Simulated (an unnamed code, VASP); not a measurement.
# ZrSe2: VASP beside the unnamed code, part 2 of 3

Aim: how closely do two programs agree when they are given the same cell, functional and k mesh? The cell is taken from a series of runs on this material, whose earlier steps may have relaxed, scaled, displaced or heated it; both programs get it as it stands.

VASP 6.6.1 and the unnamed code.

So far: The structure; the unnamed code: zone-centre phonons, PBE, pair 1.

## 3. VASP: zone-centre phonons, PBE, pair 1

Level of this step: PBE; plane waves and PAW (Zr_sv, Se) (VASP).

The same cell, functional and mesh now go to VASP, with its own data sets.

Lines of VASP's logs that name or quote its potential files are left out.

INCAR

```
SYSTEM = ZrSe2
PREC = Accurate
ENCUT = 500
EDIFF = 1E-08
NELM = 120
ISMEAR = 0
SIGMA = 0.01
LREAL = .FALSE.
ALGO = Normal
GGA = PE
NBANDS = 18
LASPH = .TRUE.
LORBIT = 11
LWAVE = .FALSE.
LCHARG = .FALSE.
ISIF = 2
IBRION = 8
GGA_COMPAT = .FALSE.
EFERMI = MIDGAP
NELMDL = -8
KPAR = 2
```

POSCAR

```
ZrSe2
1.0
    3.7229141534      0.0000000000      0.0000000000
   -1.8614570767      3.2899369724      0.0000000000
    0.0000000000      0.0000000000     29.9272000000
Zr Se
1 2
Direct
    0.0000000000      0.0000000000      0.3341441899
    0.3317016758      0.6634033516      0.3875862513
    0.6682983242      0.3365966484      0.2807021285
```

KPOINTS

```
Automatic mesh
0
Gamma
12 12 1
0 0 0
```

Potentials, in the order of the species: Zr_sv and Se (PBE family, release 64).

Run with:

```
$ mpirun -np 2 vasp_std
```

Numbers of over 12 decimals in the logs are rounded to 6 here.

The program printed:

```text
[banner, memory and clock lines left out]
running    2 mpi-ranks, on    1 nodes
 distrk:  each k-point on    1 cores,    2 groups
 distr:  one band on    1 cores,    1 groups

 POSCAR found type information on POSCAR ZrSe
 POSCAR found :  2 types and       3 ions
 LDA part: xc-table for (Slater+PW92), standard interpolation
 POSCAR, INCAR and KPOINTS ok, starting setup
 FFT: planning ... GRIDC
 FFT: planning ... GRID_SOFT
 FFT: planning ... GRID
 WAVECAR not read
 entering main loop
       N       E                     dE             d eps       ncg     rms          rms(c)
DAV:   1     0.169608495028E+03    0.16961E+03   -0.95398E+03  1988   0.922E+02
DAV:   2    -0.269606346464E+00   -0.16988E+03   -0.16575E+03  2170   0.211E+02
DAV:   3    -0.202808901271E+02   -0.20011E+02   -0.19960E+02  2780   0.679E+01
DAV:   4    -0.212024783789E+02   -0.92159E+00   -0.92031E+00  2348   0.113E+01
DAV:   5    -0.212249843341E+02   -0.22506E-01   -0.22496E-01  2432   0.183E+00
DAV:   6    -0.212253455024E+02   -0.36117E-03   -0.36111E-03  2300   0.242E-01
DAV:   7    -0.212253566614E+02   -0.11159E-04   -0.11158E-04  2422   0.349E-02
DAV:   8    -0.212253569298E+02   -0.26834E-06   -0.26823E-06  2316   0.532E-03    0.130E+01
DAV:   9    -0.196532206793E+02    0.15721E+01   -0.58373E+00  1674   0.129E+01    0.522E+00
DAV:  10    -0.195884215820E+02    0.64799E-01   -0.57034E-01  2126   0.401E+00    0.210E+00
DAV:  11    -0.195860353591E+02    0.23862E-02   -0.82928E-02  2042   0.168E+00    0.477E-01
DAV:  12    -0.195845847032E+02    0.14507E-02   -0.87889E-03  2320   0.679E-01    0.207E-01
DAV:  13    -0.195836266376E+02    0.95807E-03   -0.13262E-03  2250   0.256E-01    0.947E-02
DAV:  14    -0.195835514831E+02    0.75154E-04   -0.53517E-05  2264   0.479E-02    0.296E-02
[...]
DAV:  22    -0.195839709878E+02   -0.82452E-05   -0.33943E-07  2020   0.132E-03    0.368E-04
DAV:  23    -0.195839748702E+02   -0.38824E-05   -0.81284E-08  1968   0.677E-04    0.120E-04
DAV:  24    -0.195839768975E+02   -0.20273E-05   -0.43755E-08  1766   0.434E-04    0.161E-04
DAV:  25    -0.195839773177E+02   -0.42014E-06   -0.68135E-10  1776   0.132E-04    0.302E-05
DAV:  26    -0.195839774887E+02   -0.17103E-06    0.54006E-10  1486   0.832E-05    0.346E-05
DAV:  27    -0.195839775221E+02   -0.33431E-07    0.12224E-09  1376   0.344E-05    0.122E-05
DAV:  28    -0.195839775348E+02   -0.12701E-07    0.12904E-09  1258   0.238E-05    0.235E-06
DAV:  29    -0.195839775373E+02   -0.24356E-08    0.13366E-09  1096   0.965E-06
   1 F= -.19583978E+02 E0= -.19583978E+02  d E =-.209289E-97
 Linear response reoptimize wavefunctions to high precision
DAV:   1    -0.195839775386E+02   -0.13442E-08    0.13566E-09  1254   0.615E-06
DAV:   2    -0.195839775386E+02   -0.12733E-10    0.13540E-09  1042   0.219E-06
DAV:   3    -0.195839775386E+02   -0.21828E-10    0.13520E-09  1008   0.124E-06
 Linear response DOF=           6
 Linear response progress:
  Degree of freedom:   1/  6
       N       E                     dE             d eps       ncg     rms          rms(c)
RMM:   1    -0.713102859677E+00   -0.71310E+00    0.31375E+00  1737   0.147E+01
RMM:   2    -0.662828970981E+00    0.50274E-01   -0.21333E-01  2474   0.281E+00    0.218E-01
RMM:   3    -0.665322091588E+00   -0.24931E-02   -0.38269E-02  2870   0.857E-01    0.868E-02
RMM:   4    -0.667893133381E+00   -0.25710E-02   -0.82843E-03  3633   0.298E-01    0.549E-02
RMM:   5    -0.668226379695E+00   -0.33325E-03   -0.56237E-04  3599   0.973E-02    0.190E-02
RMM:   6    -0.668203728037E+00    0.22652E-04   -0.11240E-04  3703   0.486E-02    0.394E-03
RMM:   7    -0.668194594093E+00    0.91339E-05   -0.36602E-05  3863   0.255E-02    0.159E-03
RMM:   8    -0.668201777155E+00   -0.71831E-05   -0.19041E-05  4007   0.153E-02    0.120E-03
RMM:   9    -0.668211085820E+00   -0.93087E-05   -0.10823E-05  3884   0.101E-02    0.211E-04
RMM:  10    -0.668211728452E+00   -0.64263E-06    0.59886E-07  4079   0.711E-03    0.192E-04
RMM:  11    -0.668211746472E+00   -0.18020E-07    0.39496E-06  4049   0.546E-03    0.288E-04
RMM:  12    -0.668211861856E+00   -0.11538E-06    0.44559E-06  3953   0.441E-03    0.215E-04
RMM:  13    -0.668212473749E+00   -0.61189E-06    0.42874E-06  4117   0.364E-03    0.247E-04
RMM:  14    -0.668213045192E+00   -0.57144E-06    0.36402E-06  4046   0.310E-03    0.273E-04
[...]
Linear response progress:
  Degree of freedom:   3/  6
       N       E                     dE             d eps       ncg     rms          rms(c)
RMM:   1    -0.859398381527E+00   -0.85940E+00    0.35117E+00  1727   0.154E+01
RMM:   2    -0.811362809553E+00    0.48036E-01   -0.16973E-01  2505   0.245E+00    0.229E-01
RMM:   3    -0.813577496075E+00   -0.22147E-02   -0.41310E-02  3062   0.783E-01    0.992E-02
RMM:   4    -0.816851980800E+00   -0.32745E-02   -0.11389E-02  3611   0.290E-01    0.708E-02
RMM:   5    -0.817208172964E+00   -0.35619E-03   -0.36799E-04  3836   0.746E-02    0.478E-02
RMM:   6    -0.817290583285E+00   -0.82410E-04   -0.13175E-04  3233   0.600E-02    0.124E-02
RMM:   7    -0.817295059786E+00   -0.44765E-05   -0.38376E-05  3855   0.242E-02    0.519E-03
RMM:   8    -0.817301401939E+00   -0.63422E-05    0.41032E-05  3956   0.160E-02    0.219E-03
RMM:   9    -0.817307698973E+00   -0.62970E-05    0.33771E-06  3937   0.867E-03    0.170E-03
[...]
RMM:  36    -0.817293514549E+00   -0.12527E-07   -0.24519E-06  2939   0.417E-04    0.127E-04
RMM:  37    -0.817293531830E+00   -0.17281E-07   -0.24949E-06  2900   0.389E-04    0.135E-04
RMM:  38    -0.817293519077E+00    0.12752E-07   -0.23711E-06  3190   0.362E-04    0.141E-04
 first order change of Fermi-energy  -0.63076E-03
 force on displaced ion       1 direction 3 :  -0.000   0.422 -13.797
 Linear response progress:
  Degree of freedom:   4/  6
       N       E                     dE             d eps       ncg     rms          rms(c)
RMM:   1    -0.856508386500E-01   -0.85651E-01   -0.17106E-02  6785   0.130E+00
RMM:   2    -0.790686627872E-01    0.65822E-02   -0.78341E-03  5239   0.396E-01    0.916E-02
RMM:   3    -0.794605688810E-01   -0.39191E-03   -0.11375E-03  5759   0.136E-01    0.532E-02
RMM:   4    -0.799582016009E-01   -0.49763E-03   -0.33519E-04  5630   0.834E-02    0.106E-02
RMM:   5    -0.799675992691E-01   -0.93977E-05   -0.11279E-04  6331   0.345E-02    0.612E-03
RMM:   6    -0.799740746692E-01   -0.64754E-05   -0.21386E-05  6491   0.148E-02    0.317E-03
RMM:   7    -0.799871732774E-01   -0.13099E-04   -0.63930E-06  6639   0.688E-03    0.203E-03
RMM:   8    -0.799904557087E-01   -0.32824E-05   -0.81046E-06  6712   0.363E-03    0.459E-04
RMM:   9    -0.799933523370E-01   -0.28966E-05    0.70332E-06  6898   0.184E-03    0.235E-04
RMM:  10    -0.799929036440E-01    0.44869E-06   -0.24503E-06  7078   0.922E-04    0.894E-05
RMM:  11    -0.799929919368E-01   -0.88293E-07    0.25463E-06  7046   0.495E-04    0.684E-05
RMM:  12    -0.799929380408E-01    0.53896E-07   -0.10792E-06  6948   0.286E-04    0.362E-05
RMM:  13    -0.799928737545E-01    0.64286E-07    0.76449E-07  6887   0.174E-04    0.188E-05
RMM:  14    -0.799929080672E-01   -0.34313E-07   -0.40421E-07  7105   0.112E-04    0.944E-06
RMM:  15    -0.799929274227E-01   -0.19356E-07    0.28978E-07  7259   0.751E-05    0.617E-06
RMM:  16    -0.799929493275E-01   -0.21905E-07   -0.82788E-08  6994   0.554E-05    0.346E-06
RMM:  17    -0.799929451208E-01    0.42067E-08    0.63069E-08  7004   0.457E-05    0.201E-06
 first order change of Fermi-energy  -0.49946E-03
 force on displaced ion       2 direction 1 :  -3.333   0.008  -0.001
 Linear response progress:
  Degree of freedom:   5/  6
       N       E                     dE             d eps       ncg     rms          rms(c)
RMM:   1    -0.863283657694E-01   -0.86328E-01   -0.18074E-02  3974   0.130E+00
RMM:   2    -0.795383895650E-01    0.67900E-02   -0.77503E-03  3041   0.396E-01    0.924E-02
RMM:   3    -0.799278094667E-01   -0.38942E-03   -0.11582E-03  3319   0.138E-01    0.535E-02
RMM:   4    -0.804245589686E-01   -0.49675E-03   -0.34181E-04  3246   0.846E-02    0.110E-02
RMM:   5    -0.804382201021E-01   -0.13661E-04   -0.11432E-04  3668   0.349E-02    0.644E-03
RMM:   6    -0.804434766983E-01   -0.52566E-05   -0.21270E-05  3805   0.150E-02    0.309E-03
RMM:   7    -0.804569382598E-01   -0.13462E-04   -0.21408E-06  3826   0.703E-03    0.177E-03
RMM:   8    -0.804591834300E-01   -0.22452E-05   -0.84534E-06  3954   0.364E-03    0.538E-04
RMM:   9    -0.804607751851E-01   -0.15918E-05    0.62290E-06  4061   0.188E-03    0.335E-04
RMM:  10    -0.804619782254E-01   -0.12030E-05   -0.32148E-06  4008   0.105E-03    0.919E-05
RMM:  11    -0.804616850939E-01    0.29313E-06    0.29193E-06  4089   0.584E-04    0.565E-05
RMM:  12    -0.804617911183E-01   -0.10602E-06   -0.13352E-06  4047   0.337E-04    0.240E-05
RMM:  13    -0.804617807953E-01    0.10323E-07    0.65533E-07  4095   0.198E-04    0.138E-05
RMM:  14    -0.804617319126E-01    0.48883E-07   -0.44268E-07  4031   0.123E-04    0.127E-05
RMM:  15    -0.804617741670E-01   -0.42254E-07    0.13750E-07  4026   0.826E-05    0.393E-06
RMM:  16    -0.804618026796E-01   -0.28513E-07   -0.10901E-07  4165   0.597E-05    0.388E-06
RMM:  17    -0.804617931899E-01    0.94897E-08    0.94794E-08  4101   0.463E-05    0.158E-06
 first order change of Fermi-energy   0.23560E+00
 force on displaced ion       2 direction 2 :  -0.000  -3.338   0.176
 Linear response progress:
  Degree of freedom:   6/  6
       N       E                     dE             d eps       ncg     rms          rms(c)
RMM:   1    -0.124312160927E+00   -0.12431E+00   -0.10597E-02  3941   0.130E+00
RMM:   2    -0.116522077003E+00    0.77901E-02   -0.68275E-03  3039   0.389E-01    0.156E-01
RMM:   3    -0.116586213166E+00   -0.64136E-04   -0.75124E-04  3129   0.135E-01    0.108E-01
RMM:   4    -0.116717621158E+00   -0.13141E-03   -0.29774E-04  3419   0.708E-02    0.324E-02
RMM:   5    -0.116767836693E+00   -0.50216E-04   -0.93458E-05  3660   0.372E-02    0.877E-03
RMM:   6    -0.116744504034E+00    0.23333E-04   -0.27966E-05  3854   0.181E-02    0.473E-03
RMM:   7    -0.116735807602E+00    0.86964E-05   -0.66545E-06  3724   0.962E-03    0.119E-03
RMM:   8    -0.116737210865E+00   -0.14033E-05   -0.11397E-06  3926   0.475E-03    0.589E-04
RMM:   9    -0.116737506810E+00   -0.29595E-06    0.14921E-06  3958   0.234E-03    0.243E-04
RMM:  10    -0.116737553205E+00   -0.46395E-07    0.46063E-06  3976   0.125E-03    0.116E-04
RMM:  11    -0.116736932234E+00    0.62097E-06    0.12444E-06  3892   0.686E-04    0.774E-05
RMM:  12    -0.116736815957E+00    0.11628E-06    0.67765E-07  3788   0.447E-04    0.637E-05
RMM:  13    -0.116736707808E+00    0.10815E-06   -0.45089E-07  3742   0.303E-04    0.291E-05
RMM:  14    -0.116736747935E+00   -0.40127E-07    0.16824E-06  4012   0.166E-04    0.222E-05
RMM:  15    -0.116736773730E+00   -0.25794E-07    0.49936E-07  3618   0.130E-04    0.628E-06
RMM:  16    -0.116736799352E+00   -0.25622E-07    0.54407E-07  3927   0.850E-05    0.696E-06
RMM:  17    -0.116736827528E+00   -0.28175E-07    0.32441E-07  3888   0.614E-05    0.405E-06
RMM:  18    -0.116736841821E+00   -0.14293E-07    0.54748E-07  3658   0.543E-05    0.205E-06
RMM:  19    -0.116736853551E+00   -0.11730E-07    0.59006E-07  3904   0.446E-05    0.932E-07
RMM:  20    -0.116736856468E+00   -0.29171E-08    0.40683E-07  3677   0.406E-05    0.545E-07
RMM:  21    -0.116736854380E+00    0.20884E-08    0.41921E-07  3767   0.381E-05    0.223E-07
RMM:  22    -0.116736854416E+00   -0.36780E-10    0.27562E-07  3598   0.363E-05    0.182E-07
RMM:  23    -0.116736853971E+00    0.44522E-09    0.34502E-07  3233   0.356E-05    0.117E-07
RMM:  24    -0.116736854307E+00   -0.33602E-09    0.29033E-07  2887   0.351E-05    0.895E-08
 first order change of Fermi-energy  -0.11869E+00
 force on displaced ion       2 direction 3 :  -0.000   0.196  -8.509
 Linear response finished
```

Hardware: 2 MPI ranks of Intel Xeon 6975P-C (Granite Rapids), shared host.

Parts of OUTCAR (step 3):

```text
ion  position               nearest neighbor table
   1  0.000  0.000  0.334-   2 2.69   3 2.69   3 2.69   2 2.69   3 2.71   2 2.71
   2  0.332  0.663  0.388-   1 2.69   1 2.69   1 2.71
   3  0.668  0.337  0.281-   1 2.69   1 2.69   1 2.71

  LATTYP: Found a base centered orthorhombic cell.
 ALAT       =     3.7229141534
 B/A-ratio  =     1.7673987832
 C/A-ratio  =     8.0386489634

 Subroutine GETGRP returns: Found  4 space group operations
 (whereof  2 operations were pure point group operations)

The static configuration has the point symmetry C_1h.
 The point group associated with its full space group is C_2h.

 Found     43 irreducible k-points:

   k-points           NKPTS =     43   k-points in BZ     NKDIM =     43   number of bands    NBANDS=     18

   dimension x,y,z NGX =    28 NGY =   28 NGZ =  224
   dimension x,y,z NGXF=    56 NGYF=   56 NGZF=  448

   ENCUT  =  500.0 eV  36.75 Ry    6.06 a.u.   6.79  6.89 54.56*2*pi/ulx,y,z

   NELECT =      24.0000    total number of electrons

 k-points in reciprocal lattice and weights: Automatic mesh
   0.00000000  0.00000000  0.00000000       0.007
   0.08333333  0.00000000  0.00000000       0.028
   0.16666667  0.00000000  0.00000000       0.028
   0.25000000  0.00000000  0.00000000       0.028
   0.33333333 -0.00000000  0.00000000       0.028
   0.41666667  0.00000000  0.00000000       0.028
   0.50000000  0.00000000  0.00000000       0.014
   0.00000000  0.08333333  0.00000000       0.014
   0.08333333  0.08333333  0.00000000       0.028
[...]
0.16666667  0.41666667  0.00000000       0.014
   0.00000000  0.50000000  0.00000000       0.007

 average (electrostatic) potential at core
       1 -87.9083       2 -61.0611       3 -61.0611

  Total        1.0837777      0.2473818      0.0447647      0.0000000      0.0005393      0.0000000
  in kB        4.7371169      1.0812886      0.1956634      0.0000000      0.0023574      0.0000000
  external PRESSURE =       2.0046896 kB  Pullay stress =       0.0000000 kB

  energy-cutoff  :      500.00
  volume of cell :      366.55
      direct lattice vectors                 reciprocal lattice vectors
     3.722914153  0.000000000  0.000000000     0.268606785  0.151978595  0.000000000
    -1.861457077  3.289936972  0.000000000     0.000000000  0.303957191  0.000000000
     0.000000000  0.000000000 29.927200000     0.000000000  0.000000000  0.033414419

 POSITION                                       TOTAL-FORCE (eV/Angst)
 -----------------------------------------------------------------------------------
      0.00000      0.00000     10.00000         0.000000      0.000000      0.000000
     -0.00000      2.18256     11.59937         0.000000      0.000146      0.017208
      1.86146      1.10738      8.40063         0.000000     -0.000146     -0.017208
 -----------------------------------------------------------------------------------
    total drift:                                0.000000     -0.000001      0.000010

 Eigenvectors and eigenvalues of the dynamical matrix
 ----------------------------------------------------

   1 f  =    7.641427 THz    48.012499 2PiTHz  254.890554 cm-1    31.602387 meV
             X         Y         Z           dx          dy          dz
      0.000000  0.000000 10.000000    -0.000000    0.028325   -0.795562
     -0.000000  2.182555 11.599371    -0.000000   -0.014854    0.427690
      1.861457  1.107382  8.400629     0.000000   -0.014854    0.427690

   2 f  =    5.597105 THz    35.167650 2PiTHz  186.699339 cm-1    23.147758 meV
             X         Y         Z           dx          dy          dz
      0.000000  0.000000 10.000000    -0.000000    0.000000   -0.000000
     -0.000000  2.182555 11.599371    -0.000000   -0.026512    0.706610
      1.861457  1.107382  8.400629     0.000000    0.026512   -0.706610

   3 f  =    4.203700 THz    26.412626 2PiTHz  140.220338 cm-1    17.385098 meV
             X         Y         Z           dx          dy          dz
      0.000000  0.000000 10.000000     0.000000    0.000000    0.000000
     -0.000000  2.182555 11.599371    -0.707107   -0.000000   -0.000000
      1.861457  1.107382  8.400629     0.707107    0.000000    0.000000

   4 f  =    4.177462 THz    26.247771 2PiTHz  139.345148 cm-1    17.276589 meV
             X         Y         Z           dx          dy          dz
      0.000000  0.000000 10.000000     0.000000    0.000000    0.000000
     -0.000000  2.182555 11.599371     0.000000   -0.706610   -0.026512
      1.861457  1.107382  8.400629    -0.000000    0.706610    0.026512

   5 f  =    2.961552 THz    18.607982 2PiTHz   98.786753 cm-1    12.247991 meV
             X         Y         Z           dx          dy          dz
      0.000000  0.000000 10.000000     0.000000   -0.798498   -0.028235
     -0.000000  2.182555 11.599371    -0.000000    0.424945    0.014939
      1.861457  1.107382  8.400629    -0.000000    0.424945    0.014939

   6 f  =    2.903911 THz    18.245812 2PiTHz   96.864050 cm-1    12.009606 meV
             X         Y         Z           dx          dy          dz
      0.000000  0.000000 10.000000     0.805500    0.000000   -0.000000
     -0.000000  2.182555 11.599371    -0.419029   -0.000000   -0.000000
      1.861457  1.107382  8.400629    -0.419029   -0.000000   -0.000000

   7 f/i=    0.000932 THz     0.005855 2PiTHz    0.031082 cm-1     0.003854 meV
             X         Y         Z           dx          dy          dz
      0.000000  0.000000 10.000000     0.000000   -0.042974    0.603668
     -0.000000  2.182555 11.599371     0.000000   -0.040059    0.561484
      1.861457  1.107382  8.400629     0.000000   -0.040059    0.561484

   8 f/i=    0.014366 THz     0.090266 2PiTHz    0.479205 cm-1     0.059414 meV
             X         Y         Z           dx          dy          dz
      0.000000  0.000000 10.000000    -0.000000    0.599793    0.043232
     -0.000000  2.182555 11.599371    -0.000000    0.563557    0.039920
      1.861457  1.107382  8.400629    -0.000000    0.563557    0.039920

   9 f/i=    0.045356 THz     0.284979 2PiTHz    1.512907 cm-1     0.187577 meV
             X         Y         Z           dx          dy          dz
      0.000000  0.000000 10.000000     0.592596    0.000000   -0.000000
     -0.000000  2.182555 11.599371     0.569574    0.000000   -0.000000
      1.861457  1.107382  8.400629     0.569574    0.000000   -0.000000

 ELASTIC MODULI CONTR FROM IONIC RELAXATION (kBar)
 Direction    XX          YY          ZZ          XY          YZ          ZX
 --------------------------------------------------------------------------------
 XX         -77.9083    -49.3863   -119.2418     -0.0000     46.4136      0.0000
 YY         -49.3863    -73.3951   -117.8236     -0.0000    -38.0141      0.0000
 ZZ        -119.2418   -117.8236   -224.8876     -0.0000      3.3669      0.0000
 XY          -0.0000     -0.0000     -0.0000    -18.9785      0.0000     47.5207
 YZ          46.4136    -38.0141      3.3669      0.0000   -135.6974     -0.0000
 ZX           0.0000      0.0000      0.0000     47.5207     -0.0000   -118.9881
 --------------------------------------------------------------------------------
```

## 4. Comparison

Known differences besides the potentials themselves: fixed occupations in the unnamed code, narrow Gaussian smearing in VASP; the unnamed code cuts the interaction across the vacuum, VASP repeats the sheet without a dipole correction; the data sets hold 44 valence electrons in the unnamed code (on its PAW soft_1 files) and 24 in VASP; the cutoff is 420 eV in the unnamed code and 500 eV in VASP. Total energies have different zeros and are not compared.

Compared:

```csv
quantity,unnamed code,VASP,difference
optical mode 1 (cm⁻¹),94.1,96.9,-2.85 %
optical mode 2 (cm⁻¹),97.0,98.8,-1.78 %
optical mode 3 (cm⁻¹),139.0,139.3,-0.22 %
optical mode 4 (cm⁻¹),139.8,140.2,-0.27 %
optical mode 5 (cm⁻¹),186.2,186.7,-0.24 %
optical mode 6 (cm⁻¹),254.7,254.9,-0.09 %
```

Modes are paired by rising frequency, not by their patterns, so a pair may set unlike modes beside each other; they are those without the splitting of longitudinal modes. Where the cell holds vacuum, a pressure given here is an average over it and none of the material.

[end of part 2 of 3]

[Lines on the potential files, build, host, timing and source positions are cut from VASP's logs without a mark.]

[Logs are printed without paths, hosts, clocks, repeated set-up lines and the standing remarks that a program may print on its own settings, such as how far it seeks lower states.]

[Hosts, paths, dates, database ids (printed as entryN), source tags and the programs' standing remarks are cut or masked in the printed files.]

[VASP runs that did not converge can be left out without a line of their own.]
